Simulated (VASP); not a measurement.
VASP runs on FeC (a trial cell in the NiAs structure, space group P6_3/mmc) share one base input (PBE GGA, plane waves, VASP's PBE PAW potentials (set 64)) and change the settings named in each case.

KPOINTS:
```
Regular mesh
0
gamma
  7 7 4
```

### INCAR
```
SYSTEM=FeC
PREC=Accurate; ENCUT=520; LREAL=.False.
LASPH=.True.
EDIFF=1E-6; NELM=100; ALGO=Normal
LMAXMIX=4
ISMEAR=0; SIGMA=0.05
GGA=PE
MAGMOM=2*4.0 2*0.0
ISPIN=2
ISIF=2
LWAVE=.False.; LCHARG=.False.; LORBIT=10
```

File POSCAR:
```
FeC
9.7074040
  0.3587430790   0.0000000000   0.0000000000
 -0.1793715395   0.3106805898   0.0000000000
  0.0000000000   0.0000000000   0.5000000000
Fe C
2 2
Cart
  0.0000000000   0.0000000000   0.0000000000
  0.0000000000   0.0000000000   0.2500000000
 -0.0000001794   0.2071204968   0.1250000000
  0.1793717189   0.1035600930   0.3750000000
```

POTCAR, in this order: Fe C (PBE.64 set). Program: vasp_std.

```tsv
change	pressure (GPa)	electronic steps
base run	-36.25	17
AMIX = 0.1, BMIX = 1.0, IMIX = 4	-36.11	20
AMIX = 0.1, BMIX = 1.0, IMIX = 1	-35.70	46
AMIX = 0.1, BMIX = 3.0, IMIX = 1	-35.68	48
AMIX = 0.6, BMIX = 3.0, IMIX = 1 (crashed)	-	20
AMIX = 0.05, BMIX = 1.0, IMIX = 4	-36.21	23
```

Left out are runs that ran out of time, are held back, or changed the cell or the kind of run, fixed moments of cells without a moment, rows past the twelfth, gaps on odd meshes, pressures of charged cells and columns that move by less than the noise.

The structure was generated: FeC was put into the NiAs type (P6_3/mmc), which need not be its known phase. The mixing tags only steer the path to self-consistency and don't change the physics of the crystal. The spread in pressure, from -36.25 to -35.68 GPa, therefore shows that the runs stopped at slightly different densities or moments, and is no effect of the material. The cell was not relaxed at this level. The spin order is the one that the start imposed; others were not tried in this run.
